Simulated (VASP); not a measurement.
# SbP in VASP: notebook

One slab, SbP, is run at these levels: PBE+D3(BJ); tasks: single point.

Program: VASP 6.6.1. These are calculated values, not measurements. Logs are shortened: lines on timing, memory, paths and dates and some standing lists are left out, and cuts for length are marked.

### Step 1. The structure

The cell holds a slab with vacuum, 2 atoms: a = 3.701 Å, b = 3.701 Å, c = 28.000 Å, α = 90.00°, β = 90.00°, γ = 120.00°.

The cell was built by a generator and needn't be a form met in nature.

### Step 2. Single point, PBE+D3(BJ)

The input, INCAR:

```
SYSTEM = SbP
PREC = Accurate
ENCUT = 520
EDIFF = 1E-7
ISMEAR = 0
SIGMA = 0.1
LREAL = .FALSE.
LASPH = .TRUE.
NELM = 80
ALGO = Normal
ISIF = 2
LWAVE = .FALSE.
LCHARG = .FALSE.
LDIPOL = .TRUE.
IDIPOL = 3
DIPOL = 0.5 0.5 0.500
GGA = PE
IVDW = 12
NBANDS = 12
```

The input, KPOINTS:

```
regular mesh
0
G
  6 6 1
  0 0 0
```

The input, POSCAR:

```
SbP
1.0
    3.7014796877      0.0000000000      0.0000000000
   -1.8507398438      3.2055754411      0.0000000000
    0.0000000000      0.0000000000     28.0000000000
P Sb
1 1
Direct
    0.3333333333      0.6666666667      0.5256988473
    0.6666666667      0.3333333333      0.4743011527
```

Potentials or basis: VASP PAW PBE potentials, release 64 (P, Sb).

On the command line:

```
$ cat potpaw_PBE.64/P/POTCAR potpaw_PBE.64/Sb/POTCAR > POTCAR
$ mpirun -np 1 vasp_std > vasp.out
```

OUTCAR:

```text
SYSTEM = SbP
   PREC = Accurate
   ENCUT = 520
   EDIFF = 1E-7
   ISMEAR = 0
   LREAL = .FALSE.
   LASPH = .TRUE.
   NELM = 80
   ISIF = 2
   GGA = PE
   IVDW = 12
 IVDW          = 12

 ion  position               nearest neighbor table
   1  0.333  0.667  0.526-   2 2.58   2 2.58   2 2.58
   2  0.667  0.333  0.474-   1 2.58   1 2.58   1 2.58

  LATTYP: Found a hexagonal cell.
 ALAT       =     3.7014796877
 C/A-ratio  =     7.5645423891

  Lattice vectors:

 A1 = (   3.7014796877,   0.0000000000,   0.0000000000)
 A2 = (  -1.8507398438,   3.2055754411,   0.0000000000)
 A3 = (   0.0000000000,   0.0000000000,  28.0000000000)

Analysis of symmetry for initial positions (statically):
=====================================================================
 Subroutine PRICEL returns:
 Original cell was already a primitive cell.

 Routine SETGRP: Setting up the symmetry group for a
 hexagonal supercell.

 Subroutine GETGRP returns: Found  6 space group operations
 (whereof  6 operations were pure point group operations)
 out of a pool of 24 trial point group operations.

The static configuration has the point symmetry C_3v.

Analysis of symmetry for dynamics (positions and initial velocities):
=====================================================================
 Subroutine PRICEL returns:
 Original cell was already a primitive cell.

 Routine SETGRP: Setting up the symmetry group for a
 hexagonal supercell.

 Subroutine GETGRP returns: Found  6 space group operations
 (whereof  6 operations were pure point group operations)
 out of a pool of 24 trial point group operations.

The dynamic configuration has the point symmetry C_3v.

 Subroutine INISYM returns: Found  6 space group operations
 (whereof  6 operations are pure point group operations),
 and found     1 'primitive' translations

----------------------------------------------------------------------------------------

                                     Primitive cell

  volume of cell :     332.2304

  direct lattice vectors                    reciprocal lattice vectors
     3.701479688  0.000000000  0.000000000     0.270162228  0.155978235  0.000000000
    -1.850739844  3.205575441  0.000000000     0.000000000  0.311956470  0.000000000
     0.000000000  0.000000000 28.000000000     0.000000000  0.000000000  0.035714286

  length of vectors
     3.701479688  3.701479688 28.000000000     0.311956470  0.311956470  0.035714286

  position of ions in fractional coordinates (direct lattice)
     0.333333333  0.666666667  0.525698847
     0.666666667  0.333333333  0.474301153

  ion indices of the primitive-cell ions
   primitive index   ion index
[... 78 lines left out ...]
  Fermi-wavevector in a.u.,A,eV,Ry     =   0.509247  0.962337  3.528431  0.259332
  Thomas-Fermi vector in A             =   1.521662
   LORBIT       =      0    0 simple, 1 ext, 2 COOP (PROOUT), +10 PAW based schemes
   GGA     = PE    functional components
   LHFCALC =     F    Hartree Fock is set to
   AEXX    =    0.0000 exact exchange contribution
   IVDW    =    12    specifies the selected vdW correction
   LEPSILON=     F    determine dielectric tensor
   LRPA    =     F    only Hartree local field effects (RPA)
 non-spin polarized calculation
 Gauss-broadening in eV      SIGMA  =   0.10
  energy-cutoff  :      520.00
  volume of cell :      332.23
 maximum number of plane-waves:      8994
 NGX is ok and might be reduce to    28
   NGX = 13   NGY = 13   NGZ =105

 number of electron      10.0000000 magnetization

 dipolmoment           0.000000      0.000000     -0.000004 electrons x Angstroem

 number of electron       9.9999999 magnetization

 dipolmoment           0.000000      0.000000      0.050051 electrons x Angstroem

 Free energy of the ion-electron system (eV)
  ---------------------------------------------------
  ext. energy  EPLUGINS =         0.00000000
  ---------------------------------------------------
  free energy    TOTEN  =        -9.21280467 eV

  energy without entropy =       -9.21280467  energy(sigma->0) =       -9.21280467

 E-fermi :  -3.3280     XC(G=0):  -1.9077

 val. band max:       -3.8277008684   @ k =   0.0000   0.0000   0.0000
 cond. band min:      -2.1416579056   @ k =   0.3333   0.0000   0.0000
 fundamental gap:      1.6860429628
 Fermi energy:        -3.3279563380

 k-point     1 :       0.0000    0.0000    0.0000
  band No.  band energies     occupation
      1     -16.2167      2.00000
      2     -10.0485      2.00000
      3      -4.2742      2.00000
      4      -3.8277      2.00000
      5      -3.8277      2.00000
      6      -1.4210      0.00000
      7      -0.1135      0.00000
      8      -0.1135      0.00000
      9       0.8415      0.00000
     10       1.5386      0.00000
     11       1.7463      0.00000
     12       2.1779      0.00000
[... 76 lines left out ...]
 k-point     7 :       0.3333    0.3333    0.0000
  band No.  band energies     occupation
      1     -13.0604      2.00000
      2     -12.2165      2.00000
      3      -7.9536      2.00000
      4      -5.7105      2.00000
      5      -5.3069      2.00000
      6      -1.9577      0.00000
      7       0.2376      0.00000
      8       1.1083      0.00000
      9       3.8171      0.00000
     10       4.1894      0.00000
     11       4.6727      0.00000
     12       5.0392      0.00000

------------------------ aborting loop because EDIFF is reached ----------------------------------------

 vacuum level on the upper side and lower side of the slab       (xc-potential included)         0.363        -0.387

 Edisp (eV)   -0.44325

 E8    (eV) :    -0.2034

  FORCE on cell =-STRESS in cart. coord.  units (eV):
  Direction    XX          YY          ZZ          XY          YZ          ZX
  --------------------------------------------------------------------------------------
  -------------------------------------------------------------------------------------
  Total       0.01005     0.01005     0.06916     0.00000     0.00000     0.00000
  in kB       0.04848     0.04848     0.33355     0.00000     0.00000     0.00000
  external pressure =        0.14 kB  Pullay stress =        0.00 kB

 VOLUME and BASIS-vectors are now :
 -----------------------------------------------------------------------------
  energy-cutoff  :      520.00
  volume of cell :      332.23
      direct lattice vectors                 reciprocal lattice vectors
     3.701479688  0.000000000  0.000000000     0.270162228  0.155978235  0.000000000
    -1.850739844  3.205575441  0.000000000     0.000000000  0.311956470  0.000000000
     0.000000000  0.000000000 28.000000000     0.000000000  0.000000000  0.035714286

 POSITION                                       TOTAL-FORCE (eV/Angst)
 -----------------------------------------------------------------------------------
     -0.00000      2.13705     14.71957        -0.000000      0.000000      0.051293
      1.85074      1.06853     13.28043         0.000000      0.000000     -0.051293
 -----------------------------------------------------------------------------------
    total drift:                                0.000000     -0.000000     -0.000324

  FREE ENERGIE OF THE ION-ELECTRON SYSTEM (eV)
  ---------------------------------------------------
  free  energy   TOTEN  =        -9.6560596306 eV

  energy  without entropy=       -9.6560596306  energy(sigma->0) =       -9.65605963

 vacuum level on the upper side and lower side of the slab         2.058         1.295
```

OSZICAR:

```text
N       E                     dE             d eps       ncg     rms          rms(c)
DAV:   1     0.632089110259E+02    0.63209E+02   -0.27315E+03   168   0.532E+02
DAV:   2    -0.195768214997E+01   -0.65167E+02   -0.52322E+02   256   0.821E+01
DAV:   3    -0.929651409470E+01   -0.73388E+01   -0.73150E+01   256   0.366E+01
[... 16 lines left out ...]
DAV:  20    -0.921280289348E+01   -0.31155E-05   -0.75977E-08   200   0.692E-04    0.313E-04
DAV:  21    -0.921280374039E+01   -0.84691E-06   -0.76561E-09   212   0.232E-04    0.261E-04
DAV:  22    -0.921280439925E+01   -0.65886E-06   -0.81992E-09   184   0.177E-04    0.143E-04
DAV:  23    -0.921280461009E+01   -0.21085E-06   -0.22928E-09   204   0.111E-04    0.212E-05
DAV:  24    -0.921280467343E+01   -0.63341E-07   -0.47071E-10   176   0.593E-05
   1 F= -.96560596E+01 E0= -.96560596E+01  d E =-.446559E-13
```

Run time: 72 s. Hardware: 1 thread of Intel Xeon Platinum 8375C at 2.90GHz (Ice Lake), shared host; peak memory 0.4 GiB.

What came out:

* Free energy: -9.6561 eV
* Largest force: 0.051 eV/Å
* Band gap on the k mesh: 1.69 eV, indirect (least direct gap 2.20 eV)
* Dispersion energy per atom: -0.222 eV

Forces on the atoms (eV/Å):
```
P    0.000  0.000  0.051
Sb   0.000  0.000 -0.051
```

Caveat: spin-orbit coupling is left out, which moves the levels of the heavy elements.

### Step 3. Single point, PBE+D3(BJ)

This run uses another cell than the first one, of 153.53 Å³/atom, 0.924 times its volume.

The input, INCAR:

```
PREC = Accurate
ENCUT = 520
EDIFF = 1E-7
ISMEAR = 0
SIGMA = 0.1
LREAL = F
LASPH = T
NELM = 60
ALGO = Fast
ISIF = 2
LWAVE = F
LCHARG = F
LDIPOL = T
IDIPOL = 3
DIPOL = 0.5 0.5 0.500
GGA = PE
IVDW = 12
NBANDS = 12
```

The input, KPOINTS:

```
regular mesh
0
Gamma
  6 6 1
```

The input, POSCAR:

```
SbP
1.0
    3.5585071308      0.0000000000      0.0000000000
   -1.7792535654      3.0817575748      0.0000000000
    0.0000000000      0.0000000000     28.0000000000
P Sb
1 1
Direct
    0.3333333333      0.6666666667      0.5241607143
    0.6666666667      0.3333333333      0.4758392857
```

Potentials or basis: VASP PAW PBE potentials, release 64 (P, Sb).

On the command line:

```
$ cat potpaw_PBE.64/P/POTCAR potpaw_PBE.64/Sb/POTCAR > POTCAR
$ mpirun -np 1 vasp_std > vasp.out
```

It took 1.7 min on 1 thread of Intel Xeon Platinum 8375C at 2.90GHz (Ice Lake), shared host; peak memory 0.42 GiB.

The run converged. Its results:

| Property | Result |
| --- | --- |
| Free energy | -9.4543 eV |
| Largest force | 1.952 eV/Å |
| Band gap on the k mesh | 1.82 eV, indirect (least direct gap 2.14 eV) |
| Dispersion energy per atom | -0.242 eV |

Forces on the atoms (eV/Å):
```
P    0.000  0.000  1.952
Sb   0.000  0.000 -1.952
```

Levels at points of the mesh, in eV from the valence-band top:
```csv
k point,band 1,band 2,band 3,band 4,band 5,band 6,band 7,band 8,band 9,band 10
"(0.00, 0.00, 0.00)",-13.27,-6.18,-0.41,0.00,0.00,3.01,4.09,4.09,4.82,5.52
"(0.50, 0.00, 0.00)",-10.49,-8.37,-3.07,-1.98,-1.28,1.96,3.44,5.16,6.04,8.48
```

Caveat: spin-orbit coupling is left out, which moves the levels of the heavy elements.
